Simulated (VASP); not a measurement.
Input:

```
CELL_PARAMETERS angstrom
     11.56740     0.00000     0.00000
      0.00000    11.56740     0.00000
      0.00000     0.00000    11.56740
ATOMIC_POSITIONS crystal
  Ge 0.50000 0.00000 0.00000
  Ge 0.62500 0.12500 0.12500
  Ge 0.75000 0.25000 0.00000
  Ge 0.87500 0.37500 0.12500
  Ge 0.75000 0.00000 0.25000
  Ge 0.87500 0.12500 0.37500
  Ge 0.00000 0.00000 0.00000
  Ge 0.12500 0.12500 0.12500
  Ge 0.25000 0.25000 0.00000
  Ge 0.37500 0.37500 0.12500
  Ge 0.50000 0.50000 0.00000
  Ge 0.62500 0.62500 0.12500
  Ge 0.75000 0.75000 0.00000
  Ge 0.87500 0.87500 0.12500
  Ge 0.25000 0.00000 0.25000
  Ge 0.37500 0.12500 0.37500
  Ge 0.50123 0.24952 0.25419
  Ge 0.74850 0.49731 0.25163
  Ge 0.87500 0.62500 0.37500
  Ge 0.50000 0.00000 0.50000
  Ge 0.62500 0.12500 0.62500
  Ge 0.74964 0.25018 0.50163
  Ge 0.87500 0.37500 0.62500
  Ge 0.75000 0.00000 0.75000
  Ge 0.87500 0.12500 0.87500
  Ge 0.00000 0.50000 0.00000
  Ge 0.12500 0.62500 0.12500
  Ge 0.25000 0.75000 0.00000
  Ge 0.37500 0.87500 0.12500
  Ge 0.00000 0.25000 0.25000
  Ge 0.12500 0.37500 0.37500
  Ge 0.25000 0.50000 0.25000
  Ge 0.37500 0.62500 0.37500
  Ge 0.50000 0.75000 0.25000
  Ge 0.62500 0.87500 0.37500
  Ge 0.00000 0.00000 0.50000
  Ge 0.12500 0.12500 0.62500
  Ge 0.25000 0.25000 0.50000
  Ge 0.37500 0.37500 0.62500
  Ge 0.62500 0.62500 0.62500
  Ge 0.75000 0.75000 0.50000
  Ge 0.87500 0.87500 0.62500
  Ge 0.25000 0.00000 0.75000
  Ge 0.37500 0.12500 0.87500
  Ge 0.50000 0.25000 0.75000
  Ge 0.62500 0.37500 0.87500
  Ge 0.75000 0.50000 0.75000
  Ge 0.87500 0.62500 0.87500
  Ge 0.00000 0.75000 0.25000
  Ge 0.12500 0.87500 0.37500
  Ge 0.00000 0.50000 0.50000
  Ge 0.12500 0.62500 0.62500
  Ge 0.25000 0.75000 0.50000
  Ge 0.37500 0.87500 0.62500
  Ge 0.00000 0.25000 0.75000
  Ge 0.12500 0.37500 0.87500
  Ge 0.25000 0.50000 0.75000
  Ge 0.37500 0.62500 0.87500
  Ge 0.50000 0.75000 0.75000
  Ge 0.62500 0.87500 0.87500
  Ge 0.00000 0.75000 0.75000
  Ge 0.12500 0.87500 0.87500
  P  0.49668 0.49744 0.49881
```

Method: PBE GGA, VASP's PBE PAW potentials (set 64) (plane waves; VASP). Run with PREC = Normal, LREAL = Auto, ISYM = 0, EDIFF = 1E-5, 400 eV cut-off, 1×1×1 Γ-centred mesh, Gaussian smearing of 0.050 eV, potentials Ge P. Starting moments (MAGMOM): 63*0.0159. The cell's moment is fixed (NUPDOWN = 1).

The supercell is sampled at Γ alone, which is coarse: total energies, pressure and levels can be off, energies of defects by several tenths of an eV.

Question: The ions are relaxed. Which structure does the run end with?

Answer: 
```
CELL_PARAMETERS angstrom
     11.56740     0.00000     0.00000
      0.00000    11.56740     0.00000
      0.00000     0.00000    11.56740
ATOMIC_POSITIONS crystal
  Ge 0.49696 0.00149 0.00166
  Ge 0.62674 0.12500 0.12510
  Ge 0.75090 0.24879 0.99902
  Ge 0.87480 0.37297 0.12500
  Ge 0.75088 0.99893 0.24897
  Ge 0.87497 0.12480 0.37309
  Ge 0.00110 0.99873 0.99904
  Ge 0.12683 0.12385 0.12401
  Ge 0.25150 0.24912 0.00110
  Ge 0.37987 0.37395 0.12801
  Ge 0.50088 0.49900 0.00019
  Ge 0.62597 0.61998 0.12803
  Ge 0.75079 0.74836 0.00116
  Ge 0.87595 0.87312 0.12405
  Ge 0.25153 0.00097 0.24930
  Ge 0.37991 0.12786 0.37406
  Ge 0.51149 0.25589 0.25584
  Ge 0.74418 0.48837 0.25591
  Ge 0.87207 0.61998 0.37409
  Ge 0.50088 0.00008 0.49925
  Ge 0.62612 0.12771 0.62025
  Ge 0.74443 0.25546 0.48873
  Ge 0.87217 0.37384 0.62022
  Ge 0.75087 0.00081 0.74867
  Ge 0.87608 0.12375 0.87336
  Ge 0.99830 0.50278 0.00165
  Ge 0.12731 0.62289 0.12724
  Ge 0.24864 0.75117 0.00228
  Ge 0.37693 0.87243 0.12724
  Ge 0.00087 0.24886 0.24892
  Ge 0.12586 0.37302 0.37319
  Ge 0.25310 0.49853 0.25388
  Ge 0.37707 0.62280 0.38295
  Ge 0.50127 0.74671 0.25387
  Ge 0.62675 0.87398 0.37325
  Ge 0.99843 0.00144 0.50302
  Ge 0.12746 0.12702 0.62309
  Ge 0.25311 0.25361 0.49861
  Ge 0.37705 0.38268 0.62288
  Ge 0.61707 0.62277 0.62292
  Ge 0.74614 0.74668 0.49866
  Ge 0.87281 0.87239 0.62307
  Ge 0.24864 0.00215 0.75145
  Ge 0.37699 0.12713 0.87262
  Ge 0.50138 0.25367 0.74674
  Ge 0.62674 0.37311 0.87402
  Ge 0.74618 0.49850 0.74677
  Ge 0.87271 0.62290 0.87261
  Ge 0.99888 0.74845 0.24925
  Ge 0.12405 0.87583 0.37534
  Ge 0.99990 0.49897 0.49921
  Ge 0.12293 0.62556 0.62572
  Ge 0.24780 0.75213 0.50386
  Ge 0.37430 0.87707 0.62574
  Ge 0.99898 0.24899 0.74866
  Ge 0.12408 0.37518 0.87603
  Ge 0.24783 0.50367 0.75221
  Ge 0.37434 0.62555 0.87717
  Ge 0.49615 0.75211 0.75222
  Ge 0.62464 0.87573 0.87607
  Ge 0.99774 0.75117 0.75139
  Ge 0.12607 0.87380 0.87398
  P  0.49469 0.50519 0.50533
``` The cell ends with 1.00 μB, on the first 30 sites 0.01 0.01 0.00 0.01 0.00 0.01 0.02 0.01 0.01 0.01 0.02 0.01 0.01 0.01 0.01 0.01 0.01 0.01 0.01 0.02 0.01 0.01 0.01 0.01 0.01 0.01 0.01 0.00 0.01 0.00 μB.

Question: How much energy does the relaxation gain?

Answer: The energy (σ→0) changes by -4.6 meV/atom, in 19 ionic steps.

The cell is a supercell with a defect, built from Ge (diamond): P_Ge-vac_Ge.
